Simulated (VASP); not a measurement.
# TiP (F-43m) in VASP: a series of runs

TiP is run at these levels: PBE, r2SCAN; tasks: single point.

Program: VASP 6.6.1. These are calculated values, not measurements. Logs are shortened: lines on timing, memory, paths and dates and some standing lists are left out, and cuts for length are marked.

### 1 The cell of the first run

It takes space group F-43m (No. 216, cubic). The conventional cell has a = 5.342 Å, b = 5.342 Å, c = 5.342 Å, α = 90.00°, β = 90.00°, γ = 90.00°. Ti (site symmetry -43m) has 4 P at 2.31 Å within 3.1 Å. Within 3.1 Å of P (site symmetry -43m) lie 4 Ti at 2.31 Å.

### 2 Single point, PBE (19.05 Å³/atom)

INCAR reads:

```
ALGO = Normal ; EDIFF = 1E-6
ENCUT = 500 ; GGA = PE
GGA_COMPAT = F ; ISIF = 2
ISMEAR = 0 ; LASPH = T
LCHARG = T ; LELF = T
LREAL = F ; LVHAR = T
LWAVE = F ; NBANDS = 16
NELM = 120 ; PREC = Accurate
SIGMA = 0.05
```

KPOINTS reads:

```
k-points
0
Gamma
  8 8 8
```

POSCAR reads:

```
TiP
1.0
    0.0000000000      2.6709429167      2.6709429167
    2.6709429167      0.0000000000      2.6709429167
    2.6709429167      2.6709429167      0.0000000000
Ti P
1 1
Direct
    0.0000000000      0.0000000000      0.0000000000
    0.2500000000      0.2500000000      0.2500000000
```

Potentials or basis: VASP PAW PBE potentials, release 64 (Ti_sv, P).

Launch:

```
> cat potpaw_PBE.64/Ti_sv/POTCAR potpaw_PBE.64/P/POTCAR > POTCAR
> mpirun -np 1 vasp_std > vasp.out
```

OUTCAR:

```text
EDIFF = 1E-6
   ENCUT = 500
   GGA = PE
   ISIF = 2
   ISMEAR = 0
   LASPH = T
   LREAL = F
   NELM = 120
   PREC = Accurate

 ion  position               nearest neighbor table
   1  0.000  0.000  0.000-   2 2.31   2 2.31   2 2.31   2 2.31
   2  0.250  0.250  0.250-   1 2.31   1 2.31   1 2.31   1 2.31

  LATTYP: Found a face centered cubic cell.
 ALAT       =     5.3418858334

  Lattice vectors:

 A1 = (   0.0000000000,   2.6709429167,   2.6709429167)
 A2 = (   2.6709429167,   0.0000000000,   2.6709429167)
 A3 = (   2.6709429167,   2.6709429167,   0.0000000000)

Analysis of symmetry for initial positions (statically):
=====================================================================
 Subroutine PRICEL returns:
 Original cell was already a primitive cell.

 Routine SETGRP: Setting up the symmetry group for a
 face centered cubic supercell.

 Subroutine GETGRP returns: Found 24 space group operations
 (whereof 24 operations were pure point group operations)
 out of a pool of 48 trial point group operations.

The static configuration has the point symmetry T_d .

Analysis of symmetry for dynamics (positions and initial velocities):
=====================================================================
 Subroutine PRICEL returns:
 Original cell was already a primitive cell.

 Routine SETGRP: Setting up the symmetry group for a
 face centered cubic supercell.

 Subroutine GETGRP returns: Found 24 space group operations
 (whereof 24 operations were pure point group operations)
 out of a pool of 48 trial point group operations.

The dynamic configuration has the point symmetry T_d .

 Subroutine INISYM returns: Found 24 space group operations
 (whereof 24 operations are pure point group operations),
 and found     1 'primitive' translations

----------------------------------------------------------------------------------------

                                     Primitive cell

  volume of cell :      38.1087

  direct lattice vectors                    reciprocal lattice vectors
     0.000000000  2.670942917  2.670942917    -0.187199808  0.187199808  0.187199808
     2.670942917  0.000000000  2.670942917     0.187199808 -0.187199808  0.187199808
     2.670942917  2.670942917  0.000000000     0.187199808  0.187199808 -0.187199808

  length of vectors
     3.777283697  3.777283697  3.777283697     0.324239578  0.324239578  0.324239578

  position of ions in fractional coordinates (direct lattice)
     0.000000000  0.000000000  0.000000000
     0.250000000  0.250000000  0.250000000

  ion indices of the primitive-cell ions
   primitive index   ion index
                 1           1
                 2           2

----------------------------------------------------------------------------------------

 KPOINTS: k-points

Automatic generation of k-mesh.
 Grid dimensions read from file:
 generate k-points for:    8    8    8

 Generating k-lattice:

  Cartesian coordinates                     Fractional coordinates (reciprocal lattice)
    -0.023399976  0.023399976  0.023399976     0.125000000  0.000000000  0.000000000
     0.023399976 -0.023399976  0.023399976     0.000000000  0.125000000  0.000000000
     0.023399976  0.023399976 -0.023399976     0.000000000  0.000000000  0.125000000

  Length of vectors
     0.040529947  0.040529947  0.040529947

  Shift w.r.t. Gamma in fractional coordinates (k-lattice)
     0.000000000  0.000000000  0.000000000

 Subroutine IBZKPT returns following result:
 ===========================================

 Found     29 irreducible k-points:

 Following reciprocal coordinates:
            Coordinates               Weight
  0.000000  0.000000  0.000000      1.000000
  0.125000  0.000000  0.000000      8.000000
  0.250000  0.000000  0.000000      8.000000
  0.375000  0.000000  0.000000      8.000000
  0.500000  0.000000  0.000000      4.000000
  0.125000  0.125000  0.000000      6.000000
[... 16 lines left out ...]
  0.500000  0.250000  0.125000     48.000000
 -0.375000  0.250000  0.125000     24.000000
 [... further k-points ...]
   k-points           NKPTS =     29   k-points in BZ     NKDIM =     29   number of bands    NBANDS=     16
   number of dos      NEDOS =    301   number of ions     NIONS =      2
   total plane-waves  NPLWV =  21952
   dimension x,y,z NGX =    28 NGY =   28 NGZ =   28
   dimension x,y,z NGXF=    56 NGYF=   56 NGZF=   56
   ions per type =               1   1
   NGX,Y,Z   is equivalent  to a cutoff of  12.32, 12.32, 12.32 a.u.
   NGXF,Y,Z  is equivalent  to a cutoff of  24.65, 24.65, 24.65 a.u.
 SYSTEM =  unknown system
   PREC   = accura    normal or accurate (medium, high low for compatibility)
   ISTART =      0    job   : 0-new  1-cont  2-samecut
   ICHARG =      2    charge: 1-file 2-atom 10-const
   ISPIN  =      1    spin polarized calculation?
   LNONCOLLINEAR =      F non collinear calculations
   LSORBIT =      F    spin-orbit coupling
   LASPH  =      T    aspherical Exc in radial PAW
   ENCUT  =  500.0 eV  36.75 Ry    6.06 a.u.   6.89  6.89  6.89*2*pi/ulx,y,z
   NELM   =    120;   NELMIN=  2; NELMDL= -5     # of ELM steps
   EDIFF  = 0.1E-05   stopping-criterion for ELM
   LREAL  =      F    real-space projection
   EDIFFG = 0.1E-04   stopping-criterion for IOM
   NSW    =      0    number of steps for IOM
   IBRION =     -1    ionic relax: 0-MD 1-quasi-New 2-CG
   NFREE  =      0    steps in history (QN), initial steepest desc. (CG)
   ISIF   =      2    stress and relaxation
   ISYM   =      2    0-nonsym 1-usesym 2-fastsym
   POTIM  = 0.5000    time-step for ionic-motion
   TEBEG  =    0.0;   TEEND  =   0.0 temperature during run
   PSTRESS=    0.0 pullay stress
   NELECT =      17.0000    total number of electrons
   NUPDOWN=      -1.0000    fix difference up-down
   EMIN   =  10.00;   EMAX   =-10.00  energy-range for DOS
   EFERMI =   0.00;   METHOD = LEGACY
   ISMEAR =     0;   SIGMA  =   0.05  broadening in eV -4-tet -1-fermi 0-gaus
   EFERMI_NEDOS =   21; number of points for ismear=-14 and -15
   IALGO  =     38    algorithm
   IMIX   =      4    mixing-type and parameters
     AMIX     =   0.40;   BMIX     =  1.00
     AMIX_MAG =   1.60;   BMIX_MAG =  1.00
  volume/ion in A,a.u.               =      19.05       128.59
  Fermi-wavevector in a.u.,A,eV,Ry     =   1.250883  2.363825 21.289133  1.564707
  Thomas-Fermi vector in A             =   2.384856
   LORBIT       =      0    0 simple, 1 ext, 2 COOP (PROOUT), +10 PAW based schemes
   GGA     = PE    functional components
   LHFCALC =     F    Hartree Fock is set to
   AEXX    =    0.0000 exact exchange contribution
   IVDW    =     0    specifies the selected vdW correction
   LEPSILON=     F    determine dielectric tensor
   LRPA    =     F    only Hartree local field effects (RPA)
 non-spin polarized calculation
 Gauss-broadening in eV      SIGMA  =   0.05
  energy-cutoff  :      500.00
  volume of cell :       38.11
 maximum number of plane-waves:       982
   NGX = 13   NGY = 13   NGZ = 13

 number of electron      16.9999994 magnetization

 Free energy of the ion-electron system (eV)
  ---------------------------------------------------
  ext. energy  EPLUGINS =         0.00000000
  ---------------------------------------------------
  free energy    TOTEN  =       -14.06686315 eV

  energy without entropy =      -14.06477507  energy(sigma->0) =      -14.06581911

 E-fermi :   6.5577     XC(G=0): -10.2620

 val. band max:        6.5413810551   @ k =  -0.3750   0.2500   0.0000
 cond. band min:       6.6092148809   @ k =   0.2500   0.1250   0.0000
 fundamental gap:      0.0678338258
 Fermi energy:         6.5577376162

 k-point     1 :       0.0000    0.0000    0.0000
  band No.  band energies     occupation
      1     -50.6511      2.00000
      2     -26.9233      2.00000
      3     -26.9233      2.00000
      4     -26.9233      2.00000
      5      -4.9528      2.00000
      6       3.6329      2.00000
[... 8 lines left out ...]
     15      14.6503      0.00000
     16      14.6503      0.00000

 k-point     2 :       0.1250    0.0000    0.0000
  band No.  band energies     occupation
      1     -50.6504      2.00000
      2     -26.9330      2.00000
      3     -26.9247      2.00000
      4     -26.9247      2.00000
      5      -4.7857      2.00000
      6       3.3577      2.00000
[... 8 lines left out ...]
     15      14.5380      0.00000
     16      14.9053      0.00000

 k-point     3 :       0.2500    0.0000    0.0000
  band No.  band energies     occupation
      1     -50.6487      2.00000
      2     -26.9563      2.00000
      3     -26.9281      2.00000
      4     -26.9281      2.00000
      5      -4.3482      2.00000
      6       2.7749      2.00000
[... 8 lines left out ...]
     15      14.5327      0.00000
     16      15.3302      0.00000

 k-point     4 :       0.3750    0.0000    0.0000
  band No.  band energies     occupation
      1     -50.6470      2.00000
      2     -26.9795      2.00000
      3     -26.9315      2.00000
      4     -26.9315      2.00000
      5      -3.8465      2.00000
      6       2.2507      2.00000
[... 8 lines left out ...]
     15      15.4469      0.00000
     16      15.4469      0.00000
[... 324 lines left out ...]
 k-point    22 :       0.3750    0.2500    0.1250
  band No.  band energies     occupation
      1     -50.6474      2.00000
      2     -26.9631      2.00000
      3     -26.9396      2.00000
      4     -26.9322      2.00000
      5      -4.0041      2.00000
      6       2.5746      2.00000
[... 8 lines left out ...]
     15      14.3570      0.00000
     16      15.1150      0.00000

 k-point    23 :       0.5000    0.2500    0.1250
  band No.  band energies     occupation
      1     -50.6461      2.00000
      2     -26.9760      2.00000
      3     -26.9468      2.00000
      4     -26.9361      2.00000
      5      -3.5852      2.00000
      6       2.4352      2.00000
[... 8 lines left out ...]
     15      14.7058      0.00000
     16      15.7263      0.00000

 k-point    24 :      -0.3750    0.2500    0.1250
  band No.  band energies     occupation
      1     -50.6455      2.00000
      2     -26.9815      2.00000
      3     -26.9491      2.00000
      4     -26.9381      2.00000
      5      -3.3966      2.00000
      6       2.4283      2.00000
[... 8 lines left out ...]
     15      15.0033      0.00000
     16      16.1687      0.00000

 [... further k-points ...]

------------------------ aborting loop because EDIFF is reached ----------------------------------------

  FORCE on cell =-STRESS in cart. coord.  units (eV):
  Direction    XX          YY          ZZ          XY          YZ          ZX
  --------------------------------------------------------------------------------------
  -------------------------------------------------------------------------------------
  Total        2.9882856      2.9882856      2.9882856      0.0000000     -0.0000000     -0.0000000
  in kB      125.6344881    125.6344881    125.6344881      0.0000000     -0.0000000     -0.0000000
  external PRESSURE =     125.6344881 kB  Pullay stress =       0.0000000 kB

 VOLUME and BASIS-vectors are now :
 -----------------------------------------------------------------------------
  energy-cutoff  :      500.00
  volume of cell :       38.11
      direct lattice vectors                 reciprocal lattice vectors
     0.000000000  2.670942917  2.670942917    -0.187199808  0.187199808  0.187199808
     2.670942917  0.000000000  2.670942917     0.187199808 -0.187199808  0.187199808
     2.670942917  2.670942917  0.000000000     0.187199808  0.187199808 -0.187199808

 POSITION                                       TOTAL-FORCE (eV/Angst)
 -----------------------------------------------------------------------------------
      0.00000      0.00000      0.00000         0.000000      0.000000      0.000000
      1.33547      1.33547      1.33547        -0.000000     -0.000000     -0.000000
 -----------------------------------------------------------------------------------
    total drift:                                0.000001      0.000001      0.000001

  FREE ENERGIE OF THE ION-ELECTRON SYSTEM (eV)
  ---------------------------------------------------
  free  energy   TOTEN  =       -14.0668631478 eV

  energy  without entropy=      -14.0647750709  energy(sigma->0) =      -14.06581911
```

Run time: 20 s. Hardware: 1 thread of Intel Xeon 8481C, shared host; peak memory 0.16 GiB.

Results:

- Free energy: -14.0669 eV
- Pressure: 12.6 GPa
- Band gap on the k mesh: zero (an odd number of electrons rules out a gap without spin polarisation)

Caveat: the cell stands under pressure; an odd number of electrons without spin polarisation forces a metal; a magnetic or distorted state may lie lower.

### 3 Single point, r2SCAN (21.65 Å³/atom)

This run uses another cell than the first one, of 21.65 Å³/atom.

POSCAR reads:

```
TiP
1.0
    0.0000000000      2.7869286050      2.7869286050
    2.7869286050      0.0000000000      2.7869286050
    2.7869286050      2.7869286050      0.0000000000
Ti P
1 1
Direct
    0.0000000000      0.0000000000      0.0000000000
    0.2500000000      0.2500000000      0.2500000000
```

INCAR.step1 reads:

```
SYSTEM = TiP
ALGO     = Normal         ! electronic algorithm
EDIFF    = 1E-5           ! SCF threshold, eV
ENCUT    = 550            ! plane-wave cutoff, eV
GGA      = PE             ! functional
GGA_COMPAT= .FALSE.      
ISMEAR   = 0              ! smearing method
LASPH    = .TRUE.         ! aspherical terms in the spheres
LCHARG   = .FALSE.        ! write CHGCAR
LREAL    = .FALSE.        ! projectors in reciprocal space
LWAVE    = .TRUE.         ! write WAVECAR
NBANDS   = 16             ! bands
NELM     = 120            ! most SCF steps
PREC     = Accurate       ! precision mode
SIGMA    = 0.05           ! smearing width, eV
```

INCAR.step2 reads:

```
SYSTEM = TiP
ALGO     = Normal         ! electronic algorithm
EDIFF    = 1E-6           ! SCF threshold, eV
ENCUT    = 550            ! plane-wave cutoff, eV
GGA_COMPAT= .FALSE.      
ISIF     = 2              ! what is computed and relaxed
ISMEAR   = 0              ! smearing method
ISTART   = 1            
LASPH    = .TRUE.         ! aspherical terms in the spheres
LCHARG   = .FALSE.        ! write CHGCAR
LMIXTAU  = .TRUE.       
LREAL    = .FALSE.        ! projectors in reciprocal space
LWAVE    = .FALSE.        ! write WAVECAR
METAGGA  = R2SCAN         ! meta-GGA
NBANDS   = 16             ! bands
NELM     = 120            ! most SCF steps
PREC     = Accurate       ! precision mode
SIGMA    = 0.05           ! smearing width, eV
```

KPOINTS reads:

```
k-points
0
G
  10 10 10
  0 0 0
```

Potentials or basis: VASP PAW PBE potentials, release 64 (Ti_sv, P).

Launch:

```
> cat potpaw_PBE.64/Ti_sv/POTCAR potpaw_PBE.64/P/POTCAR > POTCAR
> cp INCAR.step1 INCAR
> mpirun -np 1 vasp_std > vasp.out
> cp INCAR.step2 INCAR
> mpirun -np 1 vasp_std > vasp.out
```

OUTCAR:

```text
SYSTEM = TiP
   EDIFF = 1E-6
   ENCUT = 550
   ISIF = 2
   ISMEAR = 0
   ISTART = 1
   LASPH = .TRUE.
   LREAL = .FALSE.
   METAGGA = R2SCAN
   NELM = 120
   PREC = Accurate

 ion  position               nearest neighbor table
   1  0.000  0.000  0.000-   2 2.41   2 2.41   2 2.41   2 2.41
   2  0.250  0.250  0.250-   1 2.41   1 2.41   1 2.41   1 2.41

  LATTYP: Found a face centered cubic cell.
 ALAT       =     5.5738572100

  Lattice vectors:

 A1 = (   0.0000000000,   2.7869286050,   2.7869286050)
 A2 = (   2.7869286050,   0.0000000000,   2.7869286050)
 A3 = (   2.7869286050,   2.7869286050,   0.0000000000)

Analysis of symmetry for initial positions (statically):
=====================================================================
 Subroutine PRICEL returns:
 Original cell was already a primitive cell.

 Routine SETGRP: Setting up the symmetry group for a
 face centered cubic supercell.

 Subroutine GETGRP returns: Found 24 space group operations
 (whereof 24 operations were pure point group operations)
 out of a pool of 48 trial point group operations.

The static configuration has the point symmetry T_d .
[... 160 lines left out ...]

 E-fermi :   5.4802     XC(G=0): -10.2217

 val. band max:        5.4744098648   @ k =   0.4000   0.2000   0.0000
 cond. band min:       5.5392359719   @ k =   0.2000   0.2000   0.0000
 fundamental gap:      0.0648261071
 Fermi energy:         5.4801552874

 k-point     1 :       0.0000    0.0000    0.0000
  band No.  band energies     occupation
      1     -54.4633      2.00000
      2     -29.6649      2.00000
      3     -29.6649      2.00000
      4     -29.6649      2.00000
      5      -6.2136      2.00000
      6       2.4937      2.00000
[... 433 lines left out ...]
      3     -29.6772      2.00000
      4     -29.6761      2.00000
      5      -5.0643      2.00000
      6       1.1897      2.00000
[... 8 lines left out ...]
     15      12.9091      0.00000
     16      15.8613      0.00000

 [... further k-points ...]

------------------------ aborting loop because EDIFF is reached ----------------------------------------

  FORCE on cell =-STRESS in cart. coord.  units (eV):
  Direction    XX          YY          ZZ          XY          YZ          ZX
  --------------------------------------------------------------------------------------
  -------------------------------------------------------------------------------------
  Total       -0.4474517     -0.4474517     -0.4474517      0.0000000      0.0000000      0.0000000
  in kB      -16.5595759    -16.5595759    -16.5595759      0.0000000      0.0000000      0.0000000
  external PRESSURE =     -16.5595759 kB  Pullay stress =       0.0000000 kB

 VOLUME and BASIS-vectors are now :
 -----------------------------------------------------------------------------
  energy-cutoff  :      550.00
  volume of cell :       43.29
      direct lattice vectors                 reciprocal lattice vectors
     0.000000000  2.786928605  2.786928605    -0.179408973  0.179408973  0.179408973
     2.786928605  0.000000000  2.786928605     0.179408973 -0.179408973  0.179408973
     2.786928605  2.786928605  0.000000000     0.179408973  0.179408973 -0.179408973

 POSITION                                       TOTAL-FORCE (eV/Angst)
 -----------------------------------------------------------------------------------
      0.00000      0.00000      0.00000         0.000000     -0.000000      0.000000
      1.39346      1.39346      1.39346        -0.000000      0.000000     -0.000000
 -----------------------------------------------------------------------------------
    total drift:                                0.000000      0.000000      0.000000

  FREE ENERGIE OF THE ION-ELECTRON SYSTEM (eV)
  ---------------------------------------------------
  free  energy   TOTEN  =       -23.2135725997 eV

  energy  without entropy=      -23.2119649516  energy(sigma->0) =      -23.21276878
```

Run time: 3.9 min. Hardware: 1 thread of Intel Xeon (Emerald Rapids), shared host; peak memory 0.19 GiB.

What came out:

```yaml
Free_energy: -23.2136 eV
Pressure: -1.7 GPa
Band_gap_on_the_k_mesh: zero (an odd number of electrons rules out a gap without spin polarisation)
```

Caveat: the PAW data sets were made with another functional, which shifts forces and pressure a little; an odd number of electrons without spin polarisation forces a metal; a magnetic or distorted state may lie lower.

(Part 1 of 2 ends here.)

The gap in the log of VASP goes by the Fermi energy; the results here count the filled bands.